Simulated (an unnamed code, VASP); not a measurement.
# Cross-check of Ag (Ag wire along [100], 21 atoms a period) between VASP and the unnamed code, part 2 of 2

Wanted: the spread between two codes on one cell, functional and k mesh. Of the first pair: The structure shown is the start of the unnamed-code relaxation below; VASP solves that cell, so the two are compared at the walk's first step.

VASP 6.6.1 and the unnamed code.

So far: The starting structure; the unnamed code: relaxation, PBE.

**3. VASP: single point, PBE, start cell, pair 1**

Level of this step: PBE; plane waves and PAW (Ag) (VASP).

The same cell, functional, mesh and smearing now go to VASP, with its own data sets.

Lines of VASP's logs that name or quote its potential files are left out.

Contents of INCAR:

```
SYSTEM = Ag
PREC = Accurate
ENCUT = 400
EDIFF = 1E-06
NELM = 120
ISMEAR = -1
SIGMA = 0.05
LREAL = .FALSE.
ALGO = Normal
GGA = PE
NBANDS = 143
LASPH = .TRUE.
LORBIT = 11
LWAVE = .FALSE.
LCHARG = .FALSE.
ISIF = 2
GGA_COMPAT = .FALSE.
KPAR = 4
```

Contents of POSCAR:

```
Ag
1.0
   15.1000000000      0.0000000000      0.0000000000
    0.0000000000     15.1000000000      0.0000000000
    0.0000000000      0.0000000000      4.1500000000
Ag
21
Direct
    0.2251655629      0.5000000000      0.0000000000
    0.3625827815      0.3625827815      0.0000000000
    0.3625827815      0.6374172185      0.0000000000
    0.5000000000      0.2251655629      0.0000000000
    0.5000000000      0.5000000000      0.0000000000
    0.5000000000      0.7748344371      0.0000000000
    0.6374172185      0.3625827815      0.0000000000
    0.6374172185      0.6374172185      0.0000000000
    0.7748344371      0.5000000000      0.0000000000
    0.2251655629      0.3625827815      0.5000000000
    0.2251655629      0.6374172185      0.5000000000
    0.3625827815      0.2251655629      0.5000000000
    0.3625827815      0.5000000000      0.5000000000
    0.3625827815      0.7748344371      0.5000000000
    0.5000000000      0.3625827815      0.5000000000
    0.5000000000      0.6374172185      0.5000000000
    0.6374172185      0.2251655629      0.5000000000
    0.6374172185      0.5000000000      0.5000000000
    0.6374172185      0.7748344371      0.5000000000
    0.7748344371      0.3625827815      0.5000000000
    0.7748344371      0.6374172185      0.5000000000
```

Contents of KPOINTS:

```
Automatic mesh
0
Gamma
1 1 20
0 0 0
```

Potentials, in the order of the species: Ag (PBE family, release 64).

Command:

```console
$ mpirun -np 4 vasp_std
```

Numbers of over 12 decimals in the logs are rounded to 6 here.

Output:

```text
[banner, memory and clock lines left out]
running    4 mpi-ranks, on    1 nodes
 distrk:  each k-point on    1 cores,    4 groups
 distr:  one band on    1 cores,    1 groups

 POSCAR found type information on POSCAR Ag
 POSCAR found :  1 types and      21 ions
|                                                                             |
|               ----> ADVICE to this user running VASP <----                  |
|                                                                             |
|     You have a (more or less) 'large supercell' and for larger cells it     |
|     might be more efficient to use real-space projection operators.         |
|     Therefore, try LREAL= Auto in the INCAR file.                           |
|     Mind: For very accurate calculation, you might also keep the            |
|     reciprocal projection scheme (i.e. LREAL=.FALSE.).                      |
|                                                                             |

 LDA part: xc-table for (Slater+PW92), standard interpolation
 POSCAR, INCAR and KPOINTS ok, starting setup
 FFT: planning ... GRIDC
 FFT: planning ... GRID_SOFT
 FFT: planning ... GRID
 WAVECAR not read
 entering main loop
       N       E                     dE             d eps       ncg     rms          rms(c)
DAV:   1     0.123621940039E+04    0.12362E+04   -0.91613E+04  3194   0.113E+03
DAV:   2    -0.146848146400E+00   -0.12364E+04   -0.11611E+04  3421   0.266E+02
DAV:   3    -0.519612646459E+02   -0.51814E+02   -0.50709E+02  3428   0.510E+01
DAV:   4    -0.527152618271E+02   -0.75400E+00   -0.75225E+00  3532   0.620E+00
DAV:   5    -0.527307437258E+02   -0.15482E-01   -0.15480E-01  3586   0.896E-01    0.166E+01
DAV:   6    -0.490320583172E+02    0.36987E+01   -0.12707E+01  3282   0.120E+01    0.109E+01
DAV:   7    -0.488560230194E+02    0.17604E+00   -0.48525E-01  3321   0.183E+00    0.586E+00
DAV:   8    -0.488189885227E+02    0.37034E-01   -0.50670E-02  3278   0.133E+00    0.665E-01
DAV:   9    -0.488177430727E+02    0.12454E-02   -0.74145E-03  3359   0.658E-01    0.164E-01
DAV:  10    -0.488177062763E+02    0.36796E-04   -0.14212E-03  3343   0.997E-02    0.892E-02
DAV:  11    -0.488171411777E+02    0.56510E-03   -0.88677E-04  3275   0.121E-01    0.565E-02
DAV:  12    -0.488167091046E+02    0.43207E-03   -0.35843E-04  3322   0.872E-02    0.302E-02
DAV:  13    -0.488166881740E+02    0.20931E-04   -0.69914E-05  3298   0.186E-02    0.150E-02
DAV:  14    -0.488167601679E+02   -0.71994E-04   -0.20630E-05  3261   0.278E-02    0.829E-03
DAV:  15    -0.488169399989E+02   -0.17983E-03   -0.14135E-05  3240   0.163E-02    0.494E-03
DAV:  16    -0.488171041057E+02   -0.16411E-03   -0.86629E-06  2424   0.676E-03    0.311E-03
DAV:  17    -0.488171861497E+02   -0.82044E-04   -0.71989E-06  2183   0.272E-03    0.147E-03
DAV:  18    -0.488171975754E+02   -0.11426E-04   -0.15171E-06  2101   0.156E-03    0.769E-04
DAV:  19    -0.488171978056E+02   -0.23024E-06   -0.94300E-08  2035   0.743E-04
   1 F= -.48817198E+02 E0= -.48780515E+02  d E =-.733649E-01
```

From OUTCAR (step 3):

```text
ion  position               nearest neighbor table
   1  0.225  0.500  0.000-  10 2.93  11 2.93  10 2.93  11 2.93   2 2.93   3 2.93  13 2.93  13 2.93

  LATTYP: Found a simple tetragonal cell.
 ALAT       =    15.1000000000
 C/A-ratio  =     0.2748344371

 Subroutine GETGRP returns: Found 16 space group operations
 (whereof 16 operations were pure point group operations)

The static configuration has the point symmetry D_4h.

 Found     11 irreducible k-points:

   k-points           NKPTS =     11   k-points in BZ     NKDIM =     11   number of bands    NBANDS=    143

   dimension x,y,z NGX =    98 NGY =   98 NGZ =   28
   dimension x,y,z NGXF=   196 NGYF=  196 NGZF=   56

   ENCUT  =  400.0 eV  29.40 Ry    5.42 a.u.  24.62 24.62  6.77*2*pi/ulx,y,z

   NELECT =     231.0000    total number of electrons

 k-points in reciprocal lattice and weights: Automatic mesh
   0.00000000  0.00000000  0.00000000       0.050
   0.00000000  0.00000000  0.05000000       0.100
   0.00000000  0.00000000  0.10000000       0.100
   0.00000000  0.00000000  0.15000000       0.100
   0.00000000  0.00000000  0.20000000       0.100
   0.00000000  0.00000000  0.25000000       0.100
   0.00000000  0.00000000  0.30000000       0.100
   0.00000000  0.00000000  0.35000000       0.100
   0.00000000  0.00000000  0.40000000       0.100
   0.00000000  0.00000000  0.45000000       0.100
   0.00000000  0.00000000  0.50000000       0.050

 average (electrostatic) potential at core
       1 -78.1629       2 -78.3549       3 -78.3549       4 -78.1629       5 -78.4293
       6 -78.1629       7 -78.3549       8 -78.3549       9 -78.1629      10 -77.9756
      11 -77.9756      12 -77.9756      13 -78.3430      14 -77.9756      15 -78.3430
      16 -78.3430      17 -77.9756      18 -78.3430      19 -77.9756      20 -77.9756
      21 -77.9756

 E-fermi :   0.7020

 k-point     1 :       0.0000    0.0000    0.0000
  band No.  band energies     occupation
    ...
    112      -0.9883      2.00000
    113      -0.9883      2.00000
    114      -0.1217      2.00000
    115      -0.1217      2.00000
    116       0.4634      1.98322
    117       0.8452      0.10798
    118       1.4270      0.00000
    119       1.6138      0.00000
    120       1.6463      0.00000
    121       2.3882      0.00000
    ...

 k-point     2 :       0.0000    0.0000    0.0500
  band No.  band energies     occupation
    ...
    112      -0.9591      2.00000
    113      -0.9591      2.00000
    114      -0.0976      2.00000
    115      -0.0976      2.00000
    116       0.4924      1.97022
    117       0.8736      0.06267
    118       1.4566      0.00000
    119       1.6382      0.00000
    120       1.6681      0.00000
    121       2.4170      0.00000
    ...

 k-point     3 :       0.0000    0.0000    0.1000
  band No.  band energies     occupation
    ...
    112      -0.8753      2.00000
    113      -0.8753      2.00000
    114      -0.0256      2.00000
    115      -0.0256      2.00000
    116       0.5780      1.84560
    117       0.9559      0.01240
    118       1.5442      0.00000
    119       1.7107      0.00000
    120       1.7327      0.00000
    121       2.4995      0.00000
    ...

  Total       -6.9894887     -6.9894887    -12.0705752      0.0000000      0.0000000     -0.0000000
  in kB      -11.8346114    -11.8346114    -20.4379136      0.0000000      0.0000000     -0.0000000
  external PRESSURE =     -14.7023788 kB  Pullay stress =       0.0000000 kB

  energy-cutoff  :      400.00
  volume of cell :      946.24
      direct lattice vectors                 reciprocal lattice vectors
    15.100000000  0.000000000  0.000000000     0.066225166  0.000000000  0.000000000
     0.000000000 15.100000000  0.000000000     0.000000000  0.066225166  0.000000000
     0.000000000  0.000000000  4.150000000     0.000000000  0.000000000  0.240963855

 POSITION                                       TOTAL-FORCE (eV/Angst)
 -----------------------------------------------------------------------------------
      3.40000      7.55000      0.00000         0.201299      0.000000     -0.000000
      5.47500      5.47500      0.00000        -0.194468     -0.194468     -0.000000
      5.47500      9.62500      0.00000        -0.194468      0.194468      0.000000
      7.55000      3.40000      0.00000         0.000000      0.201299     -0.000000
      7.55000      7.55000      0.00000         0.000000      0.000000     -0.000000
      7.55000     11.70000      0.00000         0.000000     -0.201299      0.000000
      9.62500      5.47500      0.00000         0.194468     -0.194468     -0.000000
      9.62500      9.62500      0.00000         0.194468      0.194468     -0.000000
     11.70000      7.55000      0.00000        -0.201299      0.000000     -0.000000
      3.40000      5.47500      2.07500         0.311304      0.216707      0.000000
      3.40000      9.62500      2.07500         0.311304     -0.216707     -0.000000
      5.47500      3.40000      2.07500         0.216707      0.311304     -0.000000
      5.47500      7.55000      2.07500        -0.166219      0.000000     -0.000000
      5.47500     11.70000      2.07500         0.216707     -0.311304     -0.000000
      7.55000      5.47500      2.07500         0.000000     -0.166219      0.000000
      7.55000      9.62500      2.07500         0.000000      0.166219     -0.000000
      9.62500      3.40000      2.07500        -0.216707      0.311304      0.000000
      9.62500      7.55000      2.07500         0.166219      0.000000      0.000000
      9.62500     11.70000      2.07500        -0.216707     -0.311304      0.000000
     11.70000      5.47500      2.07500        -0.311304      0.216707      0.000000
     11.70000      9.62500      2.07500        -0.311304     -0.216707     -0.000000
 -----------------------------------------------------------------------------------
    total drift:                                0.000000      0.000000     -0.000000

  FREE ENERGIE OF THE ION-ELECTRON SYSTEM (eV)
  ---------------------------------------------------
  free  energy   TOTEN  =       -48.8171978056 eV

  energy  without entropy=      -48.7438328566  energy(sigma->0) =      -48.78051533

 total charge
# of ion       s       p       d       tot
------------------------------------------
    1        0.398   0.182   9.195   9.775
    2        0.396   0.251   9.162   9.808
    3        0.396   0.251   9.162   9.808
    4        0.398   0.182   9.195   9.775
    5        0.384   0.289   9.147   9.820
    6        0.398   0.182   9.195   9.775
    7        0.396   0.251   9.162   9.808
    8        0.396   0.251   9.162   9.808
    9        0.398   0.182   9.195   9.775
   10        0.413   0.122   9.228   9.763
   11        0.413   0.122   9.228   9.763
   12        0.413   0.122   9.228   9.763
   13        0.397   0.266   9.167   9.829
   14        0.413   0.122   9.228   9.763
   15        0.397   0.266   9.167   9.829
   16        0.397   0.266   9.167   9.829
   17        0.413   0.122   9.228   9.763
   18        0.397   0.266   9.167   9.829
   19        0.413   0.122   9.228   9.763
   20        0.413   0.122   9.228   9.763
   21        0.413   0.122   9.228   9.763
--------------------------------------------------
tot          8.450   4.062 193.061 205.573

[... 3 further parts left out ...]
```

This run has no spin polarisation. Its electron count is odd, so without a moment it is a metal by construction.

**4. Differences**

Known differences besides the potentials themselves: the data sets hold 399 valence electrons in the unnamed code (on its PAW soft_1 files) and 231 in VASP; the cutoff is 420 eV in the unnamed code and 400 eV in VASP. Total energies have different zeros and are not compared.

Forces on 7 of the 21 atoms, those with the largest forces and the largest differences (eV/Å; atoms numbered as in POSCAR):

```
atom        unnamed x, y, z           VASP x, y, z
Ag10    0.307, 0.214, 0.000    0.311, 0.217, 0.000
Ag11   0.307, -0.214, 0.000   0.311, -0.217, 0.000
Ag12    0.214, 0.307, 0.000    0.217, 0.311, 0.000
Ag14   0.214, -0.307, 0.000   0.217, -0.311, 0.000
Ag19  -0.214, -0.307, 0.000  -0.217, -0.311, 0.000
Ag20   -0.307, 0.214, 0.000   -0.311, 0.217, 0.000
Ag21  -0.307, -0.214, 0.000  -0.311, -0.217, 0.000
```

The forces differ by 2.1 meV/Å r.m.s., which is 1.3 % of the r.m.s. force of 0.166 eV/Å (both taken over all components).

**5. The unnamed code: relaxation, PBE**

This run makes the geometry at which the two programs are then compared. The cell compared in this pair holds 659.30 Å³, against 946.24 Å³ for the pair before.

The structure compared here is the end of the unnamed-code relaxation.

This is the run of step 2 again, met here at its other cell.

**6. VASP: single point, PBE, cell relaxed in part, pair 2**

The same cell, functional, mesh and smearing now go to VASP, with its own data sets.

INCAR: that of step 3 with these lines changed.

```diff
@@ -2,3 +2,3 @@
 PREC = Accurate
-ENCUT = 400
+ENCUT = 500
 EDIFF = 1E-06
```

Contents of POSCAR:

```
Ag
1.0
   15.1000000000      0.0000000000      0.0000000000
    0.0000000000     15.1000000000      0.0000000000
    0.0000000000      0.0000000000      2.8915498193
Ag
21
Direct
    0.1644283995      0.5000000000      0.0000000000
    0.3376613051      0.3376613051      0.0000000000
    0.3376613051      0.6623386949      0.0000000000
    0.5000000000      0.1644283995      0.0000000000
    0.5000000000      0.5000000000      0.0000000000
    0.5000000000      0.8355716005      0.0000000000
    0.6623386949      0.3376613051      0.0000000000
    0.6623386949      0.6623386949      0.0000000000
    0.8355716005      0.5000000000      0.0000000000
    0.1773596905      0.3371348848      0.5000000000
    0.1773596905      0.6628651152      0.5000000000
    0.3371348848      0.1773596905      0.5000000000
    0.3344920248      0.5000000000      0.5000000000
    0.3371348848      0.8226403095      0.5000000000
    0.5000000000      0.3344920248      0.5000000000
    0.5000000000      0.6655079752      0.5000000000
    0.6628651152      0.1773596905      0.5000000000
    0.6655079752      0.5000000000      0.5000000000
    0.6628651152      0.8226403095      0.5000000000
    0.8226403095      0.3371348848      0.5000000000
    0.8226403095      0.6628651152      0.5000000000
```

KPOINTS is that of step 3.

Command:

```console
$ mpirun -np 4 vasp_std
```

Output:

```text
[banner, memory and clock lines left out]
running    4 mpi-ranks, on    1 nodes
[...]
[... a notice as in an earlier step ...]

 LDA part: xc-table for (Slater+PW92), standard interpolation
 POSCAR, INCAR and KPOINTS ok, starting setup
[...]
entering main loop
       N       E                     dE             d eps       ncg     rms          rms(c)
DAV:   1     0.147136327068E+04    0.14714E+04   -0.10948E+05  3186   0.143E+03
DAV:   2    -0.437994032759E+01   -0.14757E+04   -0.14016E+04  3311   0.324E+02
DAV:   3    -0.537482612488E+02   -0.49368E+02   -0.48320E+02  3428   0.588E+01
DAV:   4    -0.543628115426E+02   -0.61455E+00   -0.61324E+00  3454   0.629E+00
[...]
DAV:  17    -0.503027395912E+02   -0.14377E-04   -0.15167E-06  2115   0.332E-03    0.101E-03
DAV:  18    -0.503027426942E+02   -0.31030E-05   -0.53138E-07  2050   0.144E-03    0.519E-04
DAV:  19    -0.503027428357E+02   -0.14145E-06   -0.38078E-08  1939   0.609E-04
   1 F= -.50302743E+02 E0= -.50276749E+02  d E =-.519872E-01
```

Hardware: 4 MPI ranks of AMD EPYC 9R45 (Zen 5), shared host.

Parts of OUTCAR (step 6):

```text
  Total       -1.6420277     -1.6420277     -0.4228873      0.0000000      0.0000000      0.0000000
  in kB       -3.9903087     -3.9903087     -1.0276627      0.0000000      0.0000000      0.0000000
  external PRESSURE =      -3.0027600 kB  Pullay stress =       0.0000000 kB

 POSITION                                       TOTAL-FORCE (eV/Angst)
 -----------------------------------------------------------------------------------
      2.48287      7.55000      0.00000         0.009242     -0.000000     -0.000000
      5.09869      5.09869      0.00000        -0.000484     -0.000484     -0.000000
      5.09869     10.00131      0.00000        -0.000484      0.000484     -0.000000
      7.55000      2.48287      0.00000        -0.000000      0.009242      0.000000
      7.55000      7.55000      0.00000        -0.000000     -0.000000     -0.000000
      7.55000     12.61713      0.00000        -0.000000     -0.009242      0.000000
     10.00131      5.09869      0.00000         0.000484     -0.000484     -0.000000
     10.00131     10.00131      0.00000         0.000484      0.000484      0.000000
     12.61713      7.55000      0.00000        -0.009242     -0.000000      0.000000
      2.67813      5.09074      1.44577         0.007351      0.008873     -0.000000
      2.67813     10.00926      1.44577         0.007351     -0.008873     -0.000000
      5.09074      2.67813      1.44577         0.008873      0.007351      0.000000
      5.05083      7.55000      1.44577        -0.003536     -0.000000     -0.000000
      5.09074     12.42187      1.44577         0.008873     -0.007351      0.000000
[...]
-----------------------------------------------------------------------------------
    total drift:                               -0.000000      0.000000      0.000000

  FREE ENERGIE OF THE ION-ELECTRON SYSTEM (eV)
  ---------------------------------------------------
  free  energy   TOTEN  =       -50.3027428357 eV

  energy  without entropy=      -50.2507555974  energy(sigma->0) =      -50.27674922

[... 1 part as in an earlier step ...]

[... 2 further parts left out ...]
[key lines of the parts left out:]
E-fermi :   2.6314
```

**7. Differences**

What differs besides the data sets and the points named for the pairs above, as far as they apply: the data sets hold 399 valence electrons in the unnamed code (on its PAW soft_1 files) and 231 in VASP; the cutoff is 420 eV in the unnamed code and 500 eV in VASP; the unnamed code's pressure holds a Pulay correction, VASP's none. Total energies have different zeros and are not compared.

The two programs side by side:

```
      quantity  unnamed  VASP  difference
pressure (GPa)   -0.22  -0.30       +0.08
```

The largest component of a force difference here is 7 meV/Å.

**8. What came out**

| Item | Value |
| --- | --- |
| r.m.s. force difference (single point, PBE, start cell, pair 1) | 2.1 meV/Å |
| difference in pressure (single point, PBE, cell relaxed in part, pair 2) | 0.076 GPa |

In words: The r.m.s. force difference is 2.1 meV/Å (single point, PBE, start cell, pair 1), within the 12 meV/Å picked in this series as the mark of a large difference. The data sets hold unlike numbers of valence electrons (399 in the unnamed code and 231 in VASP), so part of the differences may come from the potentials. Such differences can come from data sets, numerical settings and the points named under the comparisons, not from the functional's error against experiment.

[Lines on the potential files, build, host, timing and source positions are cut from VASP's logs without a mark.]

[Logs are printed without paths, hosts, clocks, repeated set-up lines and the standing remarks that a program may print on its own settings, such as how far it seeks lower states.]

[Hosts, paths, dates, database ids (printed as entryN), source tags and the programs' standing remarks are cut or masked in the printed files.]

[VASP runs that did not converge can be left out without a line of their own.]
